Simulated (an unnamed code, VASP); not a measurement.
# B3As3H4 (armchair BAs ribbon N=3 H edges): VASP beside the unnamed code, part 2 of 2

Aim: how closely do two programs agree when they are given the same cell, functional and k mesh? The cell is taken from a series of runs on this material, whose earlier steps may have relaxed, scaled, displaced or heated it; both programs get it as it stands.

VASP 6.6.1 and the unnamed code.

So far. Step 4 (Comparison): Known differences besides the potentials themselves: the data sets hold 58 valence electrons in the unnamed code (on its default PAW (the set named soft_2) files) and 28 in VASP. Total energies have different zeros and are not compared.

## Step 6: VASP: single point, LDA

Level of this step: LDA; plane waves and PAW (B, As, H) (VASP).

The same cell, functional (in two slightly different forms), mesh and smearing now go to VASP, with its own data sets.

File INCAR:

```
SYSTEM = B3As3H4
PREC = Accurate
ENCUT = 420
EDIFF = 1E-06
NELM = 120
ISMEAR = -1
SIGMA = 0.05
LREAL = .FALSE.
ALGO = Normal
GGA = PW92
NBANDS = 24
LORBIT = 11
LWAVE = .FALSE.
LCHARG = .FALSE.
ISIF = 2
LASPH = .TRUE.
GGA_COMPAT = .FALSE.
EFERMI = MIDGAP
KPAR = 2
```

File POSCAR:

```
B3As3H4
1.0
   12.9930000000      0.0000000000      0.0000000000
    0.0000000000      7.0000000000      0.0000000000
    0.0000000000      0.0000000000      5.9140757994
B As H
3 3 4
Direct
    0.3698143410      0.5000000000      0.0019544290
    0.6301776390      0.5000000000      0.0019544290
    0.4999959900      0.5000000000      0.5066571100
    0.3757666490      0.5000000000      0.3259623730
    0.6242253310      0.5000000000      0.3259623730
    0.4999959900      0.5000000000      0.8409192620
    0.2759605020      0.5000000000      0.4542428860
    0.7240314780      0.5000000000      0.4542428860
    0.2887487650      0.5000000000      0.9071473630
    0.7112432150      0.5000000000      0.9071473630
```

File KPOINTS:

```
Automatic mesh
0
Gamma
1 1 11
0 0 0
```

Potentials, in the order of the species: B, As and H (LDA family, release 64).

On the command line:

```bash
mpirun -np 2 vasp_std
```

Numbers of over 12 decimals in the logs are rounded to 6 here.

What it wrote:

```text
[banner, memory and clock lines left out]
running    2 mpi-ranks, on    1 nodes
[...]
|                                                                             |
|               ----> ADVICE to this user running VASP <----                  |
|                                                                             |
|     You enforced a specific xc type in the INCAR file but a different       |
|     [... a line on the potential file left out ...]
|     I HOPE YOU KNOW WHAT YOU ARE DOING!                                     |
|                                                                             |

 LDA part: xc-table for (Slater(with rela. corr.)+PW92), standard interpolation
 POSCAR, INCAR and KPOINTS ok, starting setup
[...]
entering main loop
       N       E                     dE             d eps       ncg     rms          rms(c)
DAV:   1     0.145005450289E+03    0.14501E+03   -0.77588E+03   288   0.678E+02
DAV:   2    -0.274500939804E+02   -0.17246E+03   -0.16530E+03   416   0.141E+02
DAV:   3    -0.517863161695E+02   -0.24336E+02   -0.24189E+02   376   0.624E+01
DAV:   4    -0.524645481219E+02   -0.67823E+00   -0.67675E+00   408   0.121E+01
[...]
DAV:  20    -0.482459955378E+02   -0.41199E-05   -0.38093E-07   256   0.202E-03    0.220E-04
DAV:  21    -0.482459966233E+02   -0.10855E-05   -0.58115E-08   264   0.832E-04    0.121E-04
DAV:  22    -0.482459974430E+02   -0.81976E-06   -0.56805E-08   224   0.711E-04
   1 F= -.48245997E+02 E0= -.48245997E+02  d E =-.404921E-06
```

Parts of OUTCAR (step 6):

```text
  Total       -2.2800425      0.6691887     -3.8313250      0.0000000      0.0000000      0.0000000
  in kB       -6.7913976      1.9932641    -11.4120905      0.0000000      0.0000000      0.0000000
  external PRESSURE =      -5.4034080 kB  Pullay stress =       0.0000000 kB

 POSITION                                       TOTAL-FORCE (eV/Angst)
 -----------------------------------------------------------------------------------
      4.80500      3.50000      0.01156         0.401481      0.000000      0.189879
      8.18790      3.50000      0.01156        -0.401481      0.000000      0.189879
      6.49645      3.50000      2.99641         0.000000      0.000000     -0.059408
      4.88234      3.50000      1.92777         0.351958      0.000000     -0.160833
      8.11056      3.50000      1.92777        -0.351958      0.000000     -0.160833
      6.49645      3.50000      4.97326         0.000000      0.000000      0.055003
      3.58555      3.50000      2.68643         0.002063      0.000000      0.026559
      9.40734      3.50000      2.68643        -0.002063      0.000000      0.026559
      3.75171      3.50000      5.36494        -0.072328      0.000000     -0.053402
      9.24118      3.50000      5.36494         0.072328      0.000000     -0.053402
 -----------------------------------------------------------------------------------
    total drift:                                0.000000     -0.000000      0.000636

  FREE ENERGIE OF THE ION-ELECTRON SYSTEM (eV)
  ---------------------------------------------------
  free  energy   TOTEN  =       -48.2459974430 eV

  energy  without entropy=      -48.2459970381  energy(sigma->0) =      -48.24599724

[... 1 part as in an earlier step ...]

[... 2 further parts left out ...]
[key lines of the parts left out:]
E-fermi :  -2.6103
```

## Step 7: Differences

What differs besides the data sets and the points named for the pairs above, as far as they apply: the data sets hold 58 valence electrons in the unnamed code (on its default PAW (the set named soft_2) files) and 28 in VASP; VASP's log shows a relativistic correction to its local exchange, the unnamed code's none. Total energies have different zeros and are not compared.

Both answers:

| quantity | unnamed code | VASP | difference |
| --- | --- | --- | --- |
| gap on the k mesh (eV) | 1.349 | 1.343 | +0.006 |

A gap on the mesh is an upper bound, since the band edges may lie between its points.

## Step 8: VASP: single point, PBEsol

A single point takes one fixed geometry, so differences don't come from the geometry; what else differs is listed under the comparison.

INCAR: that of step 6 with these lines changed.

```diff
@@ -9,3 +9,3 @@
 ALGO = Normal
-GGA = PW92
+GGA = PS
 NBANDS = 24
```

POSCAR is that of step 6.

KPOINTS is that of step 6.

The projector-augmented-wave data sets are B, As and H (PBE family, release 64).

On the command line:

```bash
mpirun -np 2 vasp_std
```

What it wrote:

```text
[banner, memory and clock lines left out]
running    2 mpi-ranks, on    1 nodes
[...]
[... a notice as in an earlier step ...]

 LDA part: xc-table for (Slater+PW92), standard interpolation
 POSCAR, INCAR and KPOINTS ok, starting setup
[...]
entering main loop
       N       E                     dE             d eps       ncg     rms          rms(c)
DAV:   1     0.146943759286E+03    0.14694E+03   -0.77592E+03   288   0.678E+02
DAV:   2    -0.250385792911E+02   -0.17198E+03   -0.16485E+03   416   0.141E+02
DAV:   3    -0.488412896194E+02   -0.23803E+02   -0.23655E+02   376   0.615E+01
DAV:   4    -0.494767670493E+02   -0.63548E+00   -0.63418E+00   408   0.118E+01
[...]
DAV:  20    -0.458748944366E+02   -0.34794E-05   -0.25380E-07   264   0.177E-03    0.247E-04
DAV:  21    -0.458748957779E+02   -0.13413E-05   -0.71959E-08   240   0.941E-04    0.132E-04
DAV:  22    -0.458748965669E+02   -0.78898E-06   -0.60950E-08   216   0.732E-04
   1 F= -.45874897E+02 E0= -.45874896E+02  d E =-.343626E-06
```

From OUTCAR (step 8):

```text
  Total       -0.4531158      0.6573378     -1.2500956      0.0000000      0.0000000      0.0000000
  in kB       -1.3496632      1.9579647     -3.7235693      0.0000000      0.0000000      0.0000000
  external PRESSURE =      -1.0384226 kB  Pullay stress =       0.0000000 kB

 POSITION                                       TOTAL-FORCE (eV/Angst)
 -----------------------------------------------------------------------------------
      4.80500      3.50000      0.01156         0.202480      0.000000      0.083240
      8.18790      3.50000      0.01156        -0.202480      0.000000      0.083240
      6.49645      3.50000      2.99641        -0.000000      0.000000     -0.005625
      4.88234      3.50000      1.92777         0.192232      0.000000     -0.079339
      8.11056      3.50000      1.92777        -0.192232      0.000000     -0.079339
      6.49645      3.50000      4.97326        -0.000000      0.000000      0.037471
      3.58555      3.50000      2.68643        -0.062067      0.000000      0.045856
      9.40734      3.50000      2.68643         0.062067      0.000000      0.045856
      3.75171      3.50000      5.36494        -0.120568      0.000000     -0.065680
      9.24118      3.50000      5.36494         0.120568      0.000000     -0.065680
 -----------------------------------------------------------------------------------
    total drift:                                0.000000     -0.000000      0.000668

  FREE ENERGIE OF THE ION-ELECTRON SYSTEM (eV)
  ---------------------------------------------------
  free  energy   TOTEN  =       -45.8748965669 eV

  energy  without entropy=      -45.8748962233  energy(sigma->0) =      -45.87489640

[... 2 parts as in an earlier step ...]

[... 1 further part left out ...]
[key lines of the parts left out:]
E-fermi :  -2.4985
```

## Step 9: unnamed code: single point, PBEsol

The same cell, functional, mesh and smearing now go to the unnamed code, which takes its cutoff from its data sets.

The cell is taken from a series of runs on this material, whose earlier steps may have relaxed, scaled, displaced or heated it; both programs get it as it stands.

File input.yaml:

```yaml
crystal:
  lattice:
    - [12.993, 0.0, 0.0]
    - [0.0, 7.0, 0.0]
    - [0.0, 0.0, 5.9140757994]
  atoms:
    - { symbol: B, position: [0.369814341, 0.5, 0.001954429] }
    - { symbol: B, position: [0.630177639, 0.5, 0.001954429] }
    - { symbol: As, position: [0.375766649, 0.5, 0.325962373] }
    - { symbol: As, position: [0.624225331, 0.5, 0.325962373] }
    - { symbol: H, position: [0.275960502, 0.5, 0.454242886] }
    - { symbol: H, position: [0.724031478, 0.5, 0.454242886] }
    - { symbol: B, position: [0.49999599, 0.5, 0.50665711] }
    - { symbol: As, position: [0.49999599, 0.5, 0.840919262] }
    - { symbol: H, position: [0.288748765, 0.5, 0.907147363] }
    - { symbol: H, position: [0.711243215, 0.5, 0.907147363] }
kpoints:
  mp_grid: { grid: [1, 1, 11] }
  band_path: { path: ["Γ", Z], npoints: 50 }
scf:
  occupations: { method: fermi_dirac, width: 0.05 }
hamiltonian:
  xc: pbesol
```

On the command line:

```bash
dft run input.yaml --threads 8 --pin off --max-ram 16384MiB --backend cpu --events-out ev --progress --plain --runs-dir out
```

What it wrote:

```text
[...]
Crystal: 10 atoms, lattice volume = 537.891 Å³
Basis set: ecut = 420 eV, 10559 PW (Γ)
Bands: 39, of which v1, the nominal top of the filled ones, is band 29 counted from 1 (28 counted from 0)
Symmetry: 4 space group operations
[...]
k-points: 6 of 11 (time reversal used)
[...]
--- Band table (eV; the first three rows and the last of 6) ---
  k-point 0: bands = [... 25 lower, -4.8542, -4.7278, -3.3414, -2.4061, -1.0390, 0.3172, 0.9185, 1.5779, ... 6 higher]
  k-point 1: bands = [... 25 lower, -4.8912, -4.7607, -3.3319, -2.5914, -0.8368, 0.2700, 0.8979, 1.6008, ... 6 higher]
  k-point 2: bands = [... 25 lower, -4.9923, -4.8830, -3.3057, -2.9739, -0.4047, 0.1481, 0.8275, 1.6488, ... 6 higher]
  k-point 5: bands = [... 25 lower, -5.3867, -4.5682, -4.1103, -3.2140, -0.2117, 0.8203, 1.0218, 1.0243, ... 6 higher]
[key lines of the parts left out:]
SCF converged after 8 iterations
Free energy (F): -14956.016938 eV
Fermi energy:    -1.722241 eV
```

Run time: 2.5 s. Hardware: 8 threads of AMD EPYC 9R45 (Zen 5), shared host; peak memory 1.6 GiB.

## Step 10: Differences

What differs besides the data sets and the points named for the pairs above, as far as they apply: the data sets hold 58 valence electrons in the unnamed code (on its default PAW (the set named soft_2) files) and 28 in VASP; the unnamed code makes its cores anew for this functional, VASP keeps those of its PBE data sets. Total energies have different zeros and are not compared.

Both answers:

```csv
quantity,unnamed code,VASP,difference
gap on the k mesh (eV),1.367,1.361,+0.006
```

A gap on the mesh is an upper bound, since the band edges may lie between its points.

## Step 11: What came out

| Quantity | Value |
| --- | --- |
| difference in gap on the k mesh (single point, PBE) | 0.0055 eV |
| difference in gap on the k mesh (single point, LDA) | 0.0063 eV |
| difference in gap on the k mesh (single point, PBEsol) | 0.0062 eV |

What this shows: The difference in gap on the k mesh is 0.0063 eV (single point, LDA), within the 0.08 eV picked in this series as the mark of a large difference. The data sets hold unlike numbers of valence electrons (58 in the unnamed code and 28 in VASP), so part of the differences may come from the potentials. 4 further pairs of this series are not shown here. How closely two codes agree says nothing of how well the functional describes the real material.

[Lines on the potential files, build, host, timing and source positions are cut from VASP's logs without a mark.]

[Logs are printed without paths, hosts, clocks, repeated set-up lines and the standing remarks that a program may print on its own settings, such as how far it seeks lower states.]

[Hosts, paths, dates, database ids (printed as entryN), source tags and the programs' standing remarks are cut or masked in the printed files.]

[VASP runs that did not converge can be left out without a line of their own.]
